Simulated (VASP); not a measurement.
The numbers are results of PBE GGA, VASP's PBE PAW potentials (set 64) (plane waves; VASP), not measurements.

The input files of a VASP run:

File POSCAR:
```
Sb
1.0
  3.5176514012  -2.0516201496  -0.0827577042
  3.5176514012   2.0516201496  -0.0827577042
  2.4004173641   0.0000000000   3.2905670137
Sb
2
Cart
  2.3574725280   0.0000000000   0.7807801871
  7.0782476385  -0.0000000000   2.3442714182
```

**KPOINTS**
```
Automatic mesh
0
Gamma
11 11 11
0 0 0
```

**INCAR**
```
SYSTEM = Sb
PREC = Accurate
ENCUT = 500
EDIFF = 1E-6
NELM = 100
ALGO = Normal
LREAL = .FALSE.
LASPH = .TRUE.
ISMEAR = 1
SIGMA = 0.1
GGA = PE
LMAXMIX = 4
LWAVE = .FALSE.
LCHARG = .FALSE.
IBRION = 2
ISIF = 3
NSW = 40
EDIFFG = -0.02
PSTRESS = 200
```

POTCAR, in this order: Sb (PBE.64 set). Program: vasp_std.

What VASP printed:

### OSZICAR
```
       N       E                     dE             d eps       ncg     rms          rms(c)
DAV:   1     0.385539671407E+02    0.38554E+02   -0.36976E+03  2628   0.865E+02
DAV:   2    -0.607089288750E+01   -0.44625E+02   -0.43504E+02  3612   0.130E+02
DAV:   3    -0.758376726797E+01   -0.15129E+01   -0.14885E+01  3265   0.285E+01
DAV:   4    -0.759675491584E+01   -0.12988E-01   -0.12914E-01  3318   0.288E+00
DAV:   5    -0.759684448781E+01   -0.89572E-04   -0.89551E-04  3268   0.239E-01    0.403E+00
DAV:   6    -0.759158400066E+01    0.52605E-02   -0.23611E-03  3039   0.405E-01    0.248E+00
DAV:   7    -0.759003331567E+01    0.15507E-02   -0.50855E-03  2771   0.619E-01    0.704E-02
DAV:   8    -0.759005752459E+01   -0.24209E-04   -0.14726E-04  3171   0.881E-02    0.209E-02
DAV:   9    -0.759006678550E+01   -0.92609E-05   -0.20468E-05  2981   0.348E-02    0.484E-03
DAV:  10    -0.759006847856E+01   -0.16931E-05   -0.26558E-06  3014   0.111E-02    0.165E-03
DAV:  11    -0.759006864840E+01   -0.16984E-06   -0.19851E-08  1446   0.139E-03
   1 F= -.15594746E+01 E0= -.15594309E+01  d E =-.155947E+01
```

OUTCAR:
```
------------------------ aborting loop because EDIFF is reached ----------------------------------------
  FORCE on cell =-STRESS in cart. coord.  units (eV):
  Direction    XX          YY          ZZ          XY          YZ          ZX
  --------------------------------------------------------------------------------------
  Total        5.9951116      6.0349430      6.0306041      0.0000000      0.0000000     -0.0132231
  in kB      198.8232531    200.1442294    200.0003323      0.0000000      0.0000000     -0.4385343
  external PRESSURE =      -0.3440617 kB  Pullay stress =     200.0000000 kB
  volume of cell :       48.31
      direct lattice vectors                 reciprocal lattice vectors
     3.517651401 -2.051620150 -0.082757704     0.139742019 -0.243709831 -0.101939626
     3.517651401  2.051620150 -0.082757704     0.139742019  0.243709831 -0.101939626
     2.400417364  0.000000000  3.290567014     0.007029019  0.000000000  0.298771433
 POSITION                                       TOTAL-FORCE (eV/Angst)
 -----------------------------------------------------------------------------------
      2.35747      0.00000      0.78078         0.003761      0.000000      0.001246
      7.07825      0.00000      2.34427        -0.003761      0.000000     -0.001246
 -----------------------------------------------------------------------------------
    total drift:                                0.000000     -0.000000     -0.000000
  FREE ENERGIE OF THE ION-ELECTRON SYSTEM (eV)
  ---------------------------------------------------
  free  energy   TOTEN  =        -7.5900686484 eV

  energy  without entropy=       -7.5899376299  energy(sigma->0) =       -7.59002498
  enthalpy is  TOTEN    =        -1.5594746150 eV   P V=        6.0305940334

 reached required accuracy - stopping structural energy minimisation
```
(Selected blocks of OUTCAR.)

OUTCAR:
```
 val. band max:       10.1269657034   @ k =  -0.4545   0.1818   0.0909

 cond. band min:      10.1582670028   @ k =  -0.4545   0.3636   0.2727


 Fermi energy:        10.1362053670

 k-point     1 :       0.0000    0.0000    0.0000
  band No.  band energies     occupation
      1      -4.1495      2.00000
      2       7.0036      2.00000
      3       7.9558      2.00000
      4       7.9558      2.00000
      5       8.1144      2.00000
      6      13.8381      0.00000
      7      13.8878      0.00000
      8      13.8879      0.00000
      9      14.5228      0.00000

 k-point     2 :       0.0909    0.0000   -0.0000
  band No.  band energies     occupation
      1      -4.0391      2.00000
      2       5.8385      2.00000
      3       7.9732      2.00000
      4       8.1092      2.00000
      5       8.8798      2.00000
      6      13.2945      0.00000
      7      13.3250      0.00000
      8      13.5551      0.00000
      9      14.3888      0.00000

 k-point     3 :       0.1818    0.0000    0.0000
  band No.  band energies     occupation
      1      -3.7083      2.00000
      2       4.2213      2.00000
      3       8.0406      2.00000
      4       8.1645      2.00000
      5       9.6957      2.00000
      6      12.2598      0.00000
      7      12.2693      0.00000
      8      12.8314      0.00000
      9      14.6147      0.00000

 k-point     4 :       0.2727    0.0000    0.0000
  band No.  band energies     occupation
      1      -3.1588      2.00000
      2       2.6130      2.00000
      3       8.1942      2.00000
      4       8.3003      2.00000
      5      10.0801      1.80400
      6      11.2106     -0.00000
      7      11.2198     -0.00000
      8      12.0556     -0.00000
      9      15.5414      0.00000

 k-point     5 :       0.3636   -0.0000    0.0000
  band No.  band energies     occupation
      1      -2.3940      2.00000
      2       1.1070      2.00000
      3       8.4720      2.00000
...
```

Unless said otherwise, spin-orbit coupling is left out, though it shifts the bands of the heavy elements here.

The crystal is Sb, started in the A7 structure and relaxed first under an external pressure of 20 GPa. This has almost removed the A7 distortion: each atom has six neighbours at 2.89 Å, so the cell is nearly simple cubic. Real antimony takes a different, host-guest structure at this pressure, so the cell is a hypothetical one.
